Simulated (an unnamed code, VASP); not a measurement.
# Ga2AsP (GaAs/GaP (110)) in two plane-wave programs, part 2 of 2

Wanted: the spread between two codes on one cell, functional and k mesh. The structure shown is the end of the VASP relaxation below.

VASP 6.6.1 and the unnamed code.

So far: Starting point; VASP: relaxation, LDA.

### Step 3. The unnamed code: single point, LDA

Level of this step: the unnamed code beside VASP: Kohn-Sham DFT, plane waves, LDA (unnamed code).

The unnamed code runs on its default PAW (the set named soft_2) files.

The same cell, functional (in two slightly different forms), mesh and smearing now go to the unnamed code, which takes its cutoff from its data sets.

File input.yaml:

```yaml
crystal:
  lattice:
    - [3.96773374, 0.0, 0.0]
    - [0.0, 5.59979191, 0.0]
    - [0.0, 0.0, 23.20490961]
  atoms:
    - { symbol: Ga, position: [0.0, 0.99507012, 0.9984396] }
    - { symbol: Ga, position: [0.5, 0.49893616, 0.08553902] }
    - { symbol: Ga, position: [0.0, 0.99998939, 0.17086862] }
    - { symbol: Ga, position: [0.5, 0.49998939, 0.25659843] }
    - { symbol: Ga, position: [0.0, 0.99893616, 0.34192803] }
    - { symbol: Ga, position: [0.5, 0.49507012, 0.42902746] }
    - { symbol: Ga, position: [0.0, 0.00777808, 0.51239391] }
    - { symbol: Ga, position: [0.5, 0.50377748, 0.59212034] }
    - { symbol: Ga, position: [0.0, 0.003161, 0.67338394] }
    - { symbol: Ga, position: [0.5, 0.503161, 0.75408311] }
    - { symbol: Ga, position: [0.0, 0.00377748, 0.83534672] }
    - { symbol: Ga, position: [0.5, 0.50777808, 0.91507314] }
    - { symbol: As, position: [0.5, 0.2490744, 0.99966672] }
    - { symbol: As, position: [0.0, 0.7501945, 0.08516895] }
    - { symbol: As, position: [0.5, 0.24994495, 0.17116877] }
    - { symbol: As, position: [0.0, 0.74994495, 0.25629828] }
    - { symbol: As, position: [0.5, 0.2501945, 0.34229811] }
    - { symbol: As, position: [0.0, 0.7490744, 0.42780033] }
    - { symbol: P, position: [0.5, 0.24782037, 0.51129176] }
    - { symbol: P, position: [0.0, 0.74721813, 0.59245528] }
    - { symbol: P, position: [0.5, 0.24703541, 0.67310928] }
    - { symbol: P, position: [0.0, 0.74703541, 0.75435778] }
    - { symbol: P, position: [0.5, 0.24721813, 0.83501178] }
    - { symbol: P, position: [0.0, 0.74782037, 0.91617529] }
hamiltonian:
  xc: lda
  pseudopotentials: { kind: paw }
kpoints:
  mp_grid: { grid: [6, 4, 1] }
scf:
  occupations: { method: gaussian, width: 0.05 }
  n_extra_bands: 10
output:
  forces: true
  eigenvalues: true
```

The run is started by

```sh
$ dft run input.yaml --threads 8 --pin off --max-ram 18432MiB --backend cpu --events-out ev --progress --plain --runs-dir out
```

Numbers of over 12 decimals in the logs are rounded to 6 here.

The program printed:

```text
scf.n_extra_bands = 10 over 138 filled bands (N_el = 276.0): the run solves 148 bands
Engine: dft, aarch64-unknown-linux-gnu
Pseudopotentials: kind: paw
Pseudopotential: Ga, paw, valence charge 13, recommended cutoff 420 eV (normal), Ga.paw
Pseudopotential: As, paw, valence charge 15, recommended cutoff 420 eV (normal), As.paw
Pseudopotential: P, paw, valence charge 5, recommended cutoff 420 eV (normal), P.paw
Functional definition: SPW92
  exchange = slater_x
  correlation = pw_c
Crystal: 24 atoms, lattice volume = 515.578 Å³
Basis set: ecut = 420 eV, 10115 PW (Γ)
Bands: 148, of which v1, the nominal top of the filled ones, is band 138 counted from 1 (137 counted from 0)
Symmetry: 4 space group operations
Space group: Pmn21 (ITA 31), of the structure as read, at distance tolerance 8.0e-5 Å
k-points: 12 of 24 (time reversal used)
Non-local potential: Ga, projectors of the file, l = 0: 2, l = 1: 2, l = 2: 3, l = 3: 1
Non-local potential: As, projectors of the file, l = 0: 2, l = 1: 2, l = 2: 3, l = 3: 1
Non-local potential: P, projectors of the file, l = 0: 2, l = 1: 2, l = 2: 2
PAW form: soft (Blöchl's): semilocal exchange-correlation on the pseudo side does not see the compensation charge
PAW frozen core: Ga, regenerated for the run's functional, and the local potential with it (the file was generated under x = pbe(κ = 0.804, μ = 0.219515), c = pbe(β = 0.066725))
PAW frozen core: As, regenerated for the run's functional, and the local potential with it (the file was generated under x = pbe(κ = 0.804, μ = 0.219515), c = pbe(β = 0.066725))
PAW frozen core: P, regenerated for the run's functional, and the local potential with it (the file was generated under x = pbe(κ = 0.804, μ = 0.219515), c = pbe(β = 0.066725))
PAW one-centre angular grid: Ga, 590 points (default); XC on 64 Gauss nodes
PAW one-centre angular grid: As, 590 points (default); XC on 64 Gauss nodes
PAW one-centre angular grid: P, 110 points (default); XC on 64 Gauss nodes
Initial density: superposition of atomic densities (neutral atoms: chi_scale 0, normalization atom), corrected by the library's trained network
Initial wavefunctions: pseudopotential atomic-orbital guess
Functional: x = slater, c = lda
SCF iter   1: F=—  HF=-77489.958075 eV  |F-HF|=—  |Δ(HF+E_count)|=         —  Δρ=5.80e-3  dr2=2.08e-1  ethr=1.77e-3  ⟨swp⟩=6.5  Hψ=7080  notcnv=0
preconditioner: auto → Resta (q_TF=auto, 2.458 Å⁻¹)  ε∞=4.5  [insulator: Δε(μ)=0.713 eV  Ē_g=12.863 eV  σ=0.050 eV  W_gap=1.00  n_scr=136 (ndim 8)  ℏωp=24.0 eV  f_vac=0.043  D(μ)=0.00/eV (n_scr^D=0)  ε∞_Penn≈4.5]
SCF iter   2: F=—  HF=-77489.892697 eV  |F-HF|=—  |Δ(HF+E_count)|=   6.54e-2  Δρ=3.08e-3  dr2=3.83e-2  ethr=7.53e-5  ⟨swp⟩=2.0  Hψ=2530  notcnv=0  defer=15
SCF iter   3: F=—  HF=-77489.885768 eV  |F-HF|=—  |Δ(HF+E_count)|=   6.93e-3  Δρ=1.06e-3  dr2=9.94e-3  ethr=1.39e-5  ⟨swp⟩=2.0  Hψ=2169  notcnv=0  defer=15
SCF iter   4: F=—  HF=-77489.884803 eV  |F-HF|=—  |Δ(HF+E_count)|=   9.65e-4  Δρ=2.96e-4  dr2=5.26e-4  ethr=3.60e-6  ⟨swp⟩=3.1  Hψ=3320  notcnv=0  defer=15
SCF iter   5: F=—  HF=-77489.884771 eV  |F-HF|=—  |Δ(HF+E_count)|=   3.18e-5  Δρ=1.32e-4  dr2=7.64e-5  ethr=1.91e-7  ⟨swp⟩=2.1  Hψ=3395  notcnv=0  defer=15
SCF iter   6: F=—  HF=-77489.884808 eV  |F-HF|=—  |Δ(HF+E_count)|=   3.65e-5  Δρ=4.26e-5  dr2=1.29e-5  ethr=2.77e-8  ⟨swp⟩=2.0  Hψ=3391  notcnv=0  defer=38
SCF iter   7: F=—  HF=-77489.884806 eV  |F-HF|=—  |Δ(HF+E_count)|=   1.25e-6  Δρ=1.44e-5  dr2=1.49e-6  ethr=4.69e-9  ⟨swp⟩=2.0  Hψ=3394  notcnv=0  defer=38
SCF iter   8: F=-77489.884806 eV  HF=-77489.884806 eV  |F-HF|=8.76e-9  |Δ(HF+E_count)|=   2.28e-7  Δρ=4.49e-6  dr2=9.11e-8  ethr=3.62e-11  ⟨swp⟩=9.3  Hψ=9660  notcnv=0
SCF 1 converged in 8 iterations: F = -77489.884806 eV  dr2 = 9.11e-8
  greatest PAW one-centre occupation: 0.999 electrons in one spin orbital (limit 2), on the As atom at site 14 (counted from 0), in its partial waves of l = 2
SCF converged after 8 iterations
Free energy (F): -77489.884806 eV
Harris-Foulkes:  -77489.884806 eV  (|F-HF|=8.76e-9)
Internal energy: -77489.884806 eV  (E = F + TS)
E sigma→0 (E₀):  -77489.884806 eV
Fermi energy:    7.843815 eV
--- Per-component energies (eV) ---
  E_band       = -2353.150289
  E_kinetic    = 2439.162065
  E_local      = -47706.829633  (includes V_loc(G=0)·N_el)
  E_nonlocal   = 1340.555221
  E_hartree    = 23390.307436
  E_xc         = -1666.845341
  E_vxc        = -1546.571751  (∫ρ·V_xc dr)
  E_paw        = -36719.190048  (= ΣΔE_a)
  E_vpaw       = -3660.102691  (= ΣTr[D̂ρ^β])
  E_aug_tail   = -0.001326  (compensation charges beyond the density's cutoff)
  E_ewald      = -18600.940428
  E_core_change = 33.897248  (= ΣΔE_core)
  E_smearing   = -0.000000  (= −TS)
  E_closure    = -0.000000  (closes the sum)
  Σ components = -77489.884806   (vs F -77489.884806, Δ=0.00e0)
--- Forces (eV/Å), atoms counted from 1 ---
  atom   1  Ga    -0.00000000     0.00044791    -0.00875208
  atom   2  Ga     0.00000000    -0.01838822    -0.01576027
  atom   3  Ga     0.00000000    -0.00280791    -0.02064073
  atom   4  Ga    -0.00000000    -0.00280791     0.02064073
  atom   5  Ga    -0.00000000    -0.01838822     0.01576027
  atom   6  Ga    -0.00000000     0.00044791     0.00875208
  atom   7  Ga     0.00000000    -0.01208054    -0.01435972
  atom   8  Ga     0.00000000     0.03704926    -0.00147723
  atom   9  Ga     0.00000000     0.00121566     0.00247003
  atom  10  Ga     0.00000000     0.00121566    -0.00247003
  atom  11  Ga     0.00000000     0.03704926     0.00147723
  atom  12  Ga     0.00000000    -0.01208054     0.01435972
  atom  13  As     0.00000000     0.00201165    -0.01945316
  atom  14  As     0.00000000    -0.02046624    -0.02921645
  atom  15  As     0.00000000    -0.00850624    -0.00357493
  atom  16  As    -0.00000000    -0.00850624     0.00357493
  atom  17  As    -0.00000000    -0.02046624     0.02921645
  atom  18  As    -0.00000000     0.00201165     0.01945316
  atom  19  P      0.00000000     0.00524128     0.00065433
  atom  20  P      0.00000000     0.00842046    -0.00531480
  atom  21  P      0.00000000     0.00786971    -0.01561662
  atom  22  P      0.00000000     0.00786971     0.01561662
  atom  23  P      0.00000000     0.00842046     0.00531480
  atom  24  P      0.00000000     0.00524128    -0.00065433
  max |Σ_I F_I| component: 1.36e-5 eV/Å
--- Band table (eV; the first three rows and the last of 12) ---
  k-point 0: bands = [... 134 lower, 7.2777, 7.3329, 7.4599, 7.4757, 8.2119, 8.5633, 8.8517, 9.0062, ... 6 higher]
  k-point 1: bands = [... 134 lower, 6.8097, 6.8262, 6.8530, 6.8786, 8.7259, 8.8101, 8.8170, 9.1335, ... 6 higher]
  k-point 2: bands = [... 134 lower, 6.2181, 6.2181, 6.2982, 6.2982, 8.3676, 8.3676, 9.0901, 9.0901, ... 6 higher]
  k-point 11: bands = [... 134 lower, 6.2409, 6.2409, 6.3630, 6.3630, 8.5931, 8.5931, 9.7751, 9.7751, ... 6 higher]
```

Wall time 30 s (8 threads of Arm Neoverse N1, shared host); peak memory 3.1 GiB; 3.9 min of CPU time.

Reading the cycles: dr2 is the Hartree energy of the density residual (eV), the measure of convergence; HF is the Harris–Foulkes estimate of the energy, which meets the free energy F at convergence.

### Step 4. Differences

Known differences besides the potentials themselves: the two LDA forms differ slightly; the data sets hold 276 valence electrons in the unnamed code (default PAW (the set named soft_2) files) and 216 in VASP; the cutoff is 420 eV in the unnamed code and 420 eV in VASP (PREC = Normal, projectors in real space); VASP's log shows a relativistic correction to its local exchange, the unnamed code's none. Total energies have different zeros and are not compared.

Compared:

| quantity | unnamed code | VASP | difference |
| --- | --- | --- | --- |
| gap on the k mesh (eV) | 0.736 | 0.772 | -0.036 |

At this near-relaxed geometry the largest component of a force difference is 14 meV/Å. A gap on the mesh is an upper bound, since the band edges may lie between its points.

### Step 5. What came out

* difference in gap on the k mesh (single point, LDA): -0.036 eV

In words: The difference in gap on the k mesh is -0.036 eV (single point, LDA), within the 0.08 eV picked in this series as the mark of a large difference. How closely two codes agree says nothing of how well the functional describes the real material.

[Lines on the potential files, build, host, timing and source positions are cut from VASP's logs without a mark.]

[Logs are printed without paths, hosts, clocks, repeated set-up lines and the standing remarks that a program may print on its own settings, such as how far it seeks lower states.]

[Hosts, paths, dates, database ids (printed as entryN), source tags and the programs' standing remarks are cut or masked in the printed files.]
